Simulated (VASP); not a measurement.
These are r2SCAN meta-GGA, VASP's PBE PAW potentials (set 64) (plane waves; VASP) values and carry that method's errors.

Input for VASP

File KPOINTS:
```
Automatic mesh
0
Gamma
4 7 4
0 0 0
```

### POSCAR
```
Mg2Si
1.0
  6.9493149609   0.0000000000   0.0000000000
  0.0000000000   4.1365201165   0.0000000000
  0.0000000000   0.0000000000   8.0846481361
Si Mg
4 8
Cart
  5.2360290742   1.0341300291   5.0615783805
  1.7613715937   1.0341300291   7.0653938237
  1.7132858867   3.1023900874   3.0230697556
  5.1879433672   3.1023900874   1.0192543124
  4.4557793783   1.0341300291   7.5827142482
  0.9811218978   1.0341300291   4.5442579560
  2.4935355826   3.1023900874   0.5019338879
  5.9681930631   3.1023900874   3.5403901801
  3.7014801659   1.0341300291   2.7055791985
  0.2268226855   1.0341300291   1.3367448696
  3.2478347950   3.1023900874   5.3790689376
  6.7224922754   3.1023900874   6.7479032665
```

### INCAR
```
ALGO=Normal
EDIFF=1E-6
EDIFFG=-0.02
ENCUT=400
IBRION=2
ISIF=3
ISMEAR=1
LASPH=.True.
LCHARG=.False.
LMIXTAU=.True.
LREAL=.False.
LWAVE=.False.
METAGGA=R2SCAN
NELM=100
NSW=60
PREC=Accurate
SIGMA=0.1
SYSTEM=Mg2Si
```

POTCAR, in this order: Si Mg (PBE.64 set). Program: vasp_std.

The run wrote:

OUTCAR:
```
 ion  position               nearest neighbor table
   1  0.753  0.250  0.626-   5 2.64   8 2.67   8 2.67   6 2.74   9 2.81  11 2.89  11 2.89  12 3.05
                            12 3.05
   2  0.253  0.250  0.874-   6 2.64   7 2.67   7 2.67   5 2.74  10 2.81  12 2.89  12 2.89  11 3.05
                            11 3.05
   3  0.247  0.750  0.374-   7 2.64   6 2.67   6 2.67   8 2.74  11 2.81   9 2.89   9 2.89  10 3.05
                            10 3.05
   4  0.747  0.750  0.126-   8 2.64   5 2.67   5 2.67   7 2.74  12 2.81  10 2.89  10 2.89   9 3.05
                             9 3.05
   5  0.641  0.250  0.938-   1 2.64   4 2.67   4 2.67   2 2.74   7 3.02   7 3.02  12 3.18  12 3.18
                            11 3.25  11 3.25  10 3.28   9 3.30
   6  0.141  0.250  0.562-   2 2.64   3 2.67   3 2.67   1 2.74   8 3.02   8 3.02  11 3.18  11 3.18
                            12 3.25  12 3.25   9 3.28  10 3.30
   7  0.359  0.750  0.062-   3 2.64   2 2.67   2 2.67   4 2.74   5 3.02   5 3.02  10 3.18  10 3.18
                             9 3.25   9 3.25  12 3.28  11 3.30
   8  0.859  0.750  0.438-   4 2.64   1 2.67   1 2.67   3 2.74   6 3.02   6 3.02   9 3.18   9 3.18
                            10 3.25  10 3.25  11 3.28  12 3.30
   9  0.533  0.250  0.335-   1 2.81   3 2.89   3 2.89   4 3.05   4 3.05   8 3.18   8 3.18   7 3.25
                             7 3.25   6 3.28   5 3.30  11 3.41  11 3.41
  10  0.033  0.250  0.165-   2 2.81   4 2.89   4 2.89   3 3.05   3 3.05   7 3.18   7 3.18   8 3.25
                             8 3.25   5 3.28   6 3.30  12 3.41  12 3.41
  11  0.467  0.750  0.665-   3 2.81   1 2.89   1 2.89   2 3.05   2 3.05   6 3.18   6 3.18   5 3.25
                             5 3.25   8 3.28   7 3.30   9 3.41   9 3.41
  12  0.967  0.750  0.835-   4 2.81   2 2.89   2 2.89   1 3.05   1 3.05   5 3.18   5 3.18   6 3.25
                             6 3.25   7 3.28   8 3.30  10 3.41  10 3.41
...
```

OSZICAR:
```
       N       E                     dE             d eps       ncg     rms          rms(c)
DAV:   1     0.150146580651E+02    0.15015E+02   -0.96591E+03  1656   0.919E+02
DAV:   2    -0.691849577559E+02   -0.84200E+02   -0.78769E+02  2172   0.128E+02
DAV:   3    -0.736771102313E+02   -0.44922E+01   -0.43398E+01  2180   0.277E+01
DAV:   4    -0.737595311001E+02   -0.82421E-01   -0.82291E-01  2007   0.445E+00
DAV:   5    -0.737617187840E+02   -0.21877E-02   -0.21872E-02  2183   0.699E-01    0.812E+00
DAV:   6    -0.706603258608E+02    0.31014E+01   -0.34080E+00  1817   0.664E+00    0.526E+00
DAV:   7    -0.693254048576E+02    0.13349E+01   -0.95541E-01  2013   0.515E+00    0.281E+00
DAV:   8    -0.697476490921E+02   -0.42224E+00   -0.99257E-01  1887   0.498E+00    0.134E+00
DAV:   9    -0.696245406989E+02    0.12311E+00   -0.28508E-01  1789   0.284E+00    0.344E-01
DAV:  10    -0.696349967203E+02   -0.10456E-01   -0.24902E-02  1936   0.883E-01    0.180E-01
DAV:  11    -0.696362654552E+02   -0.12687E-02   -0.11421E-02  1964   0.557E-01    0.748E-02
DAV:  12    -0.696364592643E+02   -0.19381E-03   -0.18800E-03  2013   0.290E-01    0.795E-02
DAV:  13    -0.696366703240E+02   -0.21106E-03   -0.28561E-04  1978   0.138E-01    0.263E-02
DAV:  14    -0.696367675937E+02   -0.97270E-04   -0.77808E-04  1838   0.177E-01    0.196E-02
DAV:  15    -0.696369517543E+02   -0.18416E-03   -0.24857E-04  1831   0.105E-01    0.746E-03
DAV:  16    -0.696369120579E+02    0.39696E-04   -0.35709E-05  2055   0.417E-02    0.526E-03
DAV:  17    -0.696369138537E+02   -0.17958E-05   -0.23549E-06  1465   0.101E-02    0.162E-03
DAV:  18    -0.696369154249E+02   -0.15711E-05   -0.20453E-06  1241   0.982E-03    0.127E-03
DAV:  19    -0.696369152835E+02    0.14137E-06   -0.34278E-07  1003   0.423E-03
   1 F= -.69636915E+02 E0= -.69636757E+02  d E =-.696369E+02
       N       E                     dE             d eps       ncg     rms          rms(c)
DAV:   1    -0.696543170235E+02   -0.17402E-01   -0.13387E-01  1999   0.156E+00    0.205E-01
DAV:   2    -0.696530817067E+02    0.12353E-02   -0.56905E-03  2028   0.345E-01    0.125E-01
DAV:   3    -0.696523413601E+02    0.74035E-03   -0.23644E-03  2090   0.215E-01    0.249E-02
DAV:   4    -0.696523441690E+02   -0.28089E-05   -0.29066E-04  1803   0.917E-02    0.182E-02
DAV:   5    -0.696523433596E+02    0.80940E-06   -0.85625E-05  2034   0.593E-02    0.821E-03
DAV:   6    -0.696523435486E+02   -0.18896E-06   -0.62032E-05  1894   0.515E-02    0.382E-03
DAV:   7    -0.696523460409E+02   -0.24924E-05   -0.95694E-06  1922   0.205E-02    0.188E-03
DAV:   8    -0.696523465063E+02   -0.46541E-06   -0.35054E-06  1882   0.118E-02
   2 F= -.69652347E+02 E0= -.69652415E+02  d E =-.154312E-01
       N       E                     dE             d eps       ncg     rms          rms(c)
DAV:   1    -0.696583232344E+02   -0.59772E-02   -0.11628E-01  1999   0.144E+00    0.191E-01
DAV:   2    -0.696572512219E+02    0.10720E-02   -0.48240E-03  2020   0.320E-01    0.118E-01
DAV:   3    -0.696566009281E+02    0.65029E-03   -0.20795E-03  2083   0.203E-01    0.223E-02
DAV:   4    -0.696566007027E+02    0.22543E-06   -0.26204E-04  1824   0.867E-02    0.157E-02
DAV:   5    -0.696566011040E+02   -0.40131E-06   -0.71360E-05  1971   0.542E-02    0.739E-03
DAV:   6    -0.696565994336E+02    0.16704E-05   -0.52824E-05  1873   0.475E-02    0.358E-03
DAV:   7    -0.696566015871E+02   -0.21535E-05   -0.78922E-06  1908   0.186E-02    0.172E-03
DAV:   8    -0.696566019050E+02   -0.31786E-06   -0.25206E-06  1470   0.101E-02
   3 F= -.69656602E+02 E0= -.69656864E+02  d E =-.196866E-01
       N       E                     dE             d eps       ncg     rms          rms(c)
DAV:   1    -0.696566410893E+02   -0.39502E-04   -0.69427E-04  2006   0.112E-01    0.149E-02
DAV:   2    -0.696566353783E+02    0.57110E-05   -0.28758E-05  2006   0.248E-02    0.918E-03
DAV:   3    -0.696566319801E+02    0.33982E-05   -0.12590E-05  2062   0.159E-02    0.167E-03
DAV:   4    -0.696566320757E+02   -0.95591E-07   -0.15616E-06  1031   0.723E-03
   4 F= -.69656632E+02 E0= -.69656891E+02  d E =-.197168E-01
       N       E                     dE             d eps       ncg     rms          rms(c)
DAV:   1    -0.696590906792E+02   -0.24587E-02   -0.39734E-02  1741   0.929E-01    0.573E-02
DAV:   2    -0.696592160572E+02   -0.12538E-03   -0.24638E-03  2091   0.251E-01    0.365E-02
DAV:   3    -0.696591739370E+02    0.42120E-04   -0.14075E-04  1900   0.599E-02    0.118E-02
DAV:   4    -0.696591823134E+02   -0.83763E-05   -0.51431E-05  2069   0.331E-02    0.645E-03
DAV:   5    -0.696591824874E+02   -0.17409E-06   -0.67277E-06  1887   0.171E-02
   5 F= -.69659182E+02 E0= -.69659485E+02  d E =-.255041E-02
       N       E                     dE             d eps       ncg     rms          rms(c)
DAV:   1    -0.696595208685E+02   -0.33856E-03   -0.90116E-03  1748   0.444E-01    0.277E-02
DAV:   2    -0.696595459803E+02   -0.25112E-04   -0.58978E-04  2092   0.122E-01    0.179E-02
DAV:   3    -0.696595365739E+02    0.94063E-05   -0.33367E-05  1906   0.301E-02    0.613E-03
DAV:   4    -0.696595390603E+02   -0.24863E-05   -0.10071E-05  1943   0.156E-02    0.310E-03
DAV:   5    -0.696595404171E+02   -0.13569E-05   -0.11797E-06   996   0.820E-03    0.187E-03
DAV:   6    -0.696595411045E+02   -0.68731E-06   -0.13160E-06   968   0.900E-03
   6 F= -.69659541E+02 E0= -.69659841E+02  d E =-.290903E-02
```

### OUTCAR
```
------------------------ aborting loop because EDIFF is reached ----------------------------------------
  FORCE on cell =-STRESS in cart. coord.  units (eV):
  Direction    XX          YY          ZZ          XY          YZ          ZX
  --------------------------------------------------------------------------------------
  Total        0.0018170      0.1085175      0.1938416      0.0000000      0.0000000      0.0000000
  in kB        0.0124868      0.7457531      1.3321168      0.0000000      0.0000000      0.0000000
  external PRESSURE =       0.6967856 kB  Pullay stress =       0.0000000 kB
  volume of cell :      233.14
      direct lattice vectors                 reciprocal lattice vectors
     6.992734594  0.000000000  0.000000000     0.143005570 -0.000000000  0.000000000
     0.000000000  4.180043375  0.000000000    -0.000000000  0.239231967  0.000000000
     0.000000000  0.000000000  7.976042675     0.000000000  0.000000000  0.125375458
 POSITION                                       TOTAL-FORCE (eV/Angst)
 -----------------------------------------------------------------------------------
      5.26874      1.04501      4.98389        -0.009323     -0.000000     -0.017313
      1.77237      1.04501      6.98017        -0.009323     -0.000000      0.017313
      1.72400      3.13503      2.99215         0.009323      0.000000      0.017313
      5.22037      3.13503      0.99587         0.009323      0.000000     -0.017313
      4.47437      1.04501      7.48890        -0.009383     -0.000000     -0.002511
      0.97801      1.04501      4.47516        -0.009383     -0.000000      0.002511
      2.51836      3.13503      0.48714         0.009383      0.000000      0.002511
      6.01473      3.13503      3.50088         0.009383      0.000000     -0.002511
      3.72275      1.04501      2.66852        -0.001192     -0.000000     -0.004664
      0.22638      1.04501      1.31950        -0.001192     -0.000000      0.004664
      3.26999      3.13503      5.30752         0.001192      0.000000      0.004664
      6.76636      3.13503      6.65654         0.001192      0.000000     -0.004664
 -----------------------------------------------------------------------------------
    total drift:                               -0.000000     -0.000000     -0.000000
  FREE ENERGIE OF THE ION-ELECTRON SYSTEM (eV)
  ---------------------------------------------------
  free  energy   TOTEN  =       -69.6595411045 eV

  energy  without entropy=      -69.6604396428  energy(sigma->0) =      -69.65984062

 reached required accuracy - stopping structural energy minimisation
```
(Selected blocks of OUTCAR.)

### CONTCAR
```
Mg2Si
   1.00000000000000
     6.9927345942150785    0.0000000000000000    0.0000000000000000
     0.0000000000000000    4.1800433754885287    0.0000000000000000
     0.0000000000000000    0.0000000000000000    7.9760426754914073
  Si              Mg
     4     8
Direct
     0.7534587119534485    0.2500000000000000    0.6248575323266270
     0.2534587119534485    0.2500000000000000    0.8751424676733730
     0.2465412880465515    0.7500000000000000    0.3751424676733731
     0.7465412880465515    0.7500000000000000    0.1248575323266269
     0.6398604399301437    0.2500000000000000    0.9389245092746026
     0.1398604399301437    0.2500000000000000    0.5610754907253974
     0.3601395600698564    0.7500000000000000    0.0610754907253975
     0.8601395600698563    0.7500000000000000    0.4389245092746025
     0.5323734088633393    0.2500000000000000    0.3345672572281114
     0.0323734088633392    0.2500000000000000    0.1654327427718886
     0.4676265911366608    0.7500000000000000    0.6654327427718885
     0.9676265911366607    0.7500000000000000    0.8345672572281115
```

The structure was generated: Mg2Si was put into the cotunnite type (Pnma), which need not be its known phase. This run relaxes it. Symmetry was kept, so distortions that lower it aren't found. The start is the result of an earlier pass.
